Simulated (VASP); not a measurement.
```
CELL_PARAMETERS angstrom
      1.85545    -3.21373     0.00000
      1.85545     3.21373     0.00000
      0.00000     0.00000     6.23044
ATOMIC_POSITIONS crystal
  Zr 0.00000 0.00000 0.00000
  S  0.33333 0.66667 0.23420
  S  0.66667 0.33333 0.76580
```

Calculation: MS2 meta-GGA, VASP's PBE PAW potentials (set 64) (plane waves; VASP). Settings: 520 eV cut-off, 7×7×4 Γ-centred mesh, Gaussian smearing of 0.050 eV, potentials Zr_sv S.

Problem. The ions and cell shape at fixed volume are relaxed. Predict the relaxed structure.

Solution. 
```
CELL_PARAMETERS angstrom
      1.83996    -3.18690     0.00000
      1.83996     3.18690     0.00000
      0.00000     0.00000     6.33579
ATOMIC_POSITIONS crystal
  Zr 0.00000 0.00000 0.00000
  S  0.33333 0.66667 0.22783
  S  0.66667 0.33333 0.77217
```
Space group P-3m1 (164), at a tolerance of 0.03 Å.

Problem. How much energy does the relaxation gain?

Solution. The energy (σ→0) changes by -5.4 meV/atom, in 5 ionic steps.

The compound is ZrS2 in the 1T layered structure. This cell is one point of a volume scan, at 1.03 of the reference volume. Symmetry was kept, so distortions that lower it aren't found.
